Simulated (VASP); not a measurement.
All values below come from PBEsol GGA, VASP's PBE PAW potentials (set 64) (plane waves; VASP 6.6.1).

Input for VASP

### KPOINTS
```
Automatic mesh
0
Gamma
5 7 7
0 0 0
```

**INCAR**
```
SYSTEM = SiC
PREC = Accurate
ENCUT = 620
EDIFF = 1E-6
NELM = 100
ALGO = Normal
LREAL = .FALSE.
LASPH = .TRUE.
ISMEAR = 0
SIGMA = 0.05
GGA = PS
LWAVE = .FALSE.
LCHARG = .FALSE.
IBRION = 2
ISIF = 3
NSW = 30
EDIFFG = -0.01
LATTICE_CONSTRAINTS = .FALSE. .FALSE. .TRUE.
```

POSCAR:
```
SiC
1
    4.4472000000     0.0000000000     0.0000000000
    0.0000000000     3.1446457200     0.0000000000
    0.0000000000     0.0000000000     3.0642372014
Si C
2 2
Direct
  0.9989321175   0.0000000000   0.0000000000
  0.4989321175   0.5000000000   0.5000000000
  0.2510678825   0.0000000000   0.5000000000
  0.7510678825   0.5000000000   0.0000000000
```

POTCAR, in this order: Si C (PBE.64 set). Program: vasp_std.

The run wrote:

**OSZICAR**
```
       N       E                     dE             d eps       ncg     rms          rms(c)
DAV:   1     0.374659454963E+02    0.37466E+02   -0.81168E+03  1152   0.134E+03
DAV:   2    -0.318541072459E+02   -0.69320E+02   -0.64357E+02  1704   0.199E+02
DAV:   3    -0.351415423880E+02   -0.32874E+01   -0.32722E+01  1488   0.430E+01
DAV:   4    -0.351814051539E+02   -0.39863E-01   -0.39821E-01  1444   0.545E+00
DAV:   5    -0.351821283348E+02   -0.72318E-03   -0.72309E-03  1456   0.696E-01    0.118E+01
DAV:   6    -0.318991275645E+02    0.32830E+01   -0.96234E+00  1440   0.196E+01    0.538E+00
DAV:   7    -0.318036365754E+02    0.95491E-01   -0.90497E-01  1504   0.623E+00    0.232E+00
DAV:   8    -0.317763120869E+02    0.27324E-01   -0.57653E-02  1364   0.173E+00    0.508E-01
DAV:   9    -0.317737059200E+02    0.26062E-02   -0.79846E-03  1444   0.632E-01    0.126E-01
DAV:  10    -0.317738146955E+02   -0.10878E-03   -0.56400E-04  1364   0.181E-01    0.571E-02
DAV:  11    -0.317738153094E+02   -0.61389E-06   -0.44389E-05  1468   0.580E-02    0.136E-02
DAV:  12    -0.317738155038E+02   -0.19433E-06   -0.28838E-06  1308   0.127E-02
   1 F= -.31773816E+02 E0= -.31773816E+02  d E =-.317738E+02
```

File OUTCAR:
```
------------------------ aborting loop because EDIFF is reached ----------------------------------------
  FORCE on cell =-STRESS in cart. coord.  units (eV):
  Direction    XX          YY          ZZ          XY          YZ          ZX
  --------------------------------------------------------------------------------------
  Total       -2.5407686     -3.2146345      0.0233192      0.0000000      0.0000000      0.0000000
  in kB      -94.9937287   -120.1880841      0.8718519      0.0000000      0.0000000      0.0000000
  external PRESSURE =     -71.4366536 kB  Pullay stress =       0.0000000 kB
  volume of cell :       42.85
      direct lattice vectors                 reciprocal lattice vectors
     4.447200000  0.000000000  0.000000000     0.224860586  0.000000000  0.000000000
     0.000000000  3.144645720  0.000000000     0.000000000  0.318000846  0.000000000
     0.000000000  0.000000000  3.064237201     0.000000000  0.000000000  0.326345493
  FREE ENERGIE OF THE ION-ELECTRON SYSTEM (eV)
  ---------------------------------------------------
  free  energy   TOTEN  =       -31.7738155038 eV

  energy  without entropy=      -31.7738155038  energy(sigma->0) =      -31.77381550

 reached required accuracy - stopping structural energy minimisation
```
(Selected blocks of OUTCAR.)

**OUTCAR**
```
 val. band max:        7.8237520490   @ k =   0.0000   0.0000   0.0000

 cond. band min:       8.9797440332   @ k =   0.0000   0.0000   0.0000


 Fermi energy:         8.1058647722

 k-point     1 :       0.0000    0.0000    0.0000
  band No.  band energies     occupation
      1      -7.4829      2.00000
      2      -2.6463      2.00000
      3      -0.1584      2.00000
      4       4.4012      2.00000
      5       4.8452      2.00000
      6       7.5839      2.00000
      7       7.6065      2.00000
      8       7.8238      2.00000
      9       8.9797      0.00000
     10      11.9377      0.00000
     11      13.3353      0.00000
     12      14.3957      0.00000

 k-point     2 :       0.2000    0.0000    0.0000
  band No.  band energies     occupation
      1      -7.2327      2.00000
      2      -3.7692      2.00000
      3       1.1641      2.00000
      4       4.6092      2.00000
      5       5.0451      2.00000
      6       6.8390      2.00000
      7       7.0994      2.00000
      8       7.3878      2.00000
      9       9.4161      0.00000
     10      12.2419      0.00000
     11      13.6627      0.00000
     12      14.4989      0.00000

 k-point     3 :       0.4000    0.0000    0.0000
  band No.  band energies     occupation
      1      -6.4919      2.00000
      2      -5.2985      2.00000
      3       3.2291      2.00000
      4       5.1949      2.00000
      5       5.2111      2.00000
      6       5.6211      2.00000
      7       6.1207      2.00000
      8       6.4819      2.00000
      9      10.6684      0.00000
     10      12.3760      0.00000
     11      13.1697      0.00000
     12      14.5126      0.00000

 k-point     4 :       0.0000    0.1429    0.0000
  band No.  band energies     occupation
      1      -7.2291      2.00000
      2      -2.5998      2.00000
      3       0.0356      2.00000
      4       3.1957      2.00000
      5       5.0313      2.00000
      6       6.4279      2.00000
...
```

The compound is SiC in the zinc blende structure. This cell is a (110) film, modelled as a strained bulk crystal without vacuum and held at an in-plane strain of +2 % and +2 %. It holds two primitive cells, so an X point of the zinc blende zone folds onto Γ: the conduction band minimum listed at Γ is that X valley, and the gap is indirect, not direct. The other two X points fold onto (0, 1/2, 1/2), which the 5 7 7 mesh doesn't contain. The strain splits their valleys from the listed one, so the true conduction band minimum may lie lower and the gap may be smaller than the listed band edges give.
